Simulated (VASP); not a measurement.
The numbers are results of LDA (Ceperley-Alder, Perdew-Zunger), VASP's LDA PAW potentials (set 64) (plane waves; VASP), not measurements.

VASP ran on this input.

**INCAR**
```
ALGO = Normal
EDIFF = 1E-6
ENCUT = 400
ISIF = 2
ISMEAR = 0
LASPH = .TRUE.
LCHARG = .FALSE.
LMAXMIX = 4
LREAL = .FALSE.
LWAVE = .FALSE.
NELM = 100
PREC = Accurate
SIGMA = 0.01
SYSTEM = KIO3
```

File POSCAR:
```
KIO3
1.0
  3.0897410000   1.7838630000   2.6114200000
 -3.0897410000   1.7838630000   2.6114200000
  0.0000000000  -3.5677250000   2.6114200000
K I O
1 1 3
Cartesian
 -0.0000000000   0.0000000083   0.0652593858
 -0.0000000000   0.0000005069   3.9707946810
  0.0000000000   1.5923654060   3.1073808864
 -1.3790286518  -0.7961821081   3.1073808864
  1.3790286518  -0.7961821081   3.1073808864
```

**KPOINTS**
```
Automatic mesh
0
Gamma
5 5 5
0 0 0
```

POTCAR, in this order: K_sv I O (LDA.64 set). Program: vasp_std.

The resulting files:

OSZICAR:
```
       N       E                     dE             d eps       ncg     rms          rms(c)
DAV:   1     0.221910321560E+03    0.22191E+03   -0.15050E+04   798   0.123E+03
DAV:   2    -0.167929955413E+02   -0.23870E+03   -0.23381E+03  1109   0.333E+02
DAV:   3    -0.308398105631E+02   -0.14047E+02   -0.13986E+02  1036   0.793E+01
DAV:   4    -0.313235157272E+02   -0.48371E+00   -0.48308E+00  1370   0.134E+01
DAV:   5    -0.313264159625E+02   -0.29002E-02   -0.28996E-02  1005   0.101E+00    0.344E+01
DAV:   6    -0.255362444462E+02    0.57902E+01   -0.26083E+01   854   0.328E+01    0.147E+01
DAV:   7    -0.254226601790E+02    0.11358E+00   -0.22672E+00   973   0.989E+00    0.149E+01
DAV:   8    -0.253799975759E+02    0.42663E-01   -0.92219E-02  1031   0.218E+00    0.108E+01
DAV:   9    -0.253519006382E+02    0.28097E-01   -0.44951E-02   999   0.176E+00    0.148E+00
DAV:  10    -0.253498687812E+02    0.20319E-02   -0.89951E-03   948   0.675E-01    0.166E+00
DAV:  11    -0.253497252093E+02    0.14357E-03   -0.12540E-03   986   0.226E-01    0.909E-01
DAV:  12    -0.253497419192E+02   -0.16710E-04   -0.16128E-04   958   0.881E-02    0.357E-01
DAV:  13    -0.253496708724E+02    0.71047E-04   -0.24733E-04   956   0.105E-01    0.104E-01
DAV:  14    -0.253496725007E+02   -0.16283E-05   -0.21457E-05   983   0.311E-02    0.439E-02
DAV:  15    -0.253496722731E+02    0.22758E-06   -0.18096E-06   733   0.940E-03
   1 F= -.25349672E+02 E0= -.25349672E+02  d E =-.671238E-40
```

### OUTCAR
```
------------------------ aborting loop because EDIFF is reached ----------------------------------------
  FORCE on cell =-STRESS in cart. coord.  units (eV):
  Direction    XX          YY          ZZ          XY          YZ          ZX
  --------------------------------------------------------------------------------------
  Total       -2.3152366     -2.3152363     -2.7371360      0.0000000     -0.0000003      0.0000000
  in kB      -42.9530986    -42.9530922    -50.7803258      0.0000000     -0.0000065      0.0000000
  external PRESSURE =     -45.5621722 kB  Pullay stress =       0.0000000 kB
  volume of cell :       86.36
      direct lattice vectors                 reciprocal lattice vectors
     3.089741000  1.783863000  2.611420000     0.161825862  0.093430212  0.127644462
    -3.089741000  1.783863000  2.611420000    -0.161825862  0.093430212  0.127644462
     0.000000000 -3.567725000  2.611420000     0.000000000 -0.186860423  0.127644498
  FREE ENERGIE OF THE ION-ELECTRON SYSTEM (eV)
  ---------------------------------------------------
  free  energy   TOTEN  =       -25.3496722731 eV

  energy  without entropy=      -25.3496722731  energy(sigma->0) =      -25.34967227
```
(Selected blocks of OUTCAR.)

At this cut-off the stress carries a Pulay error, which pulls relaxed volumes low.

The structure comes from a computed database's KIO3 entry (R3m); how it stands against other phases isn't given here. The cell was not relaxed at this level, and its volume differs by -5.9 % from the start's.
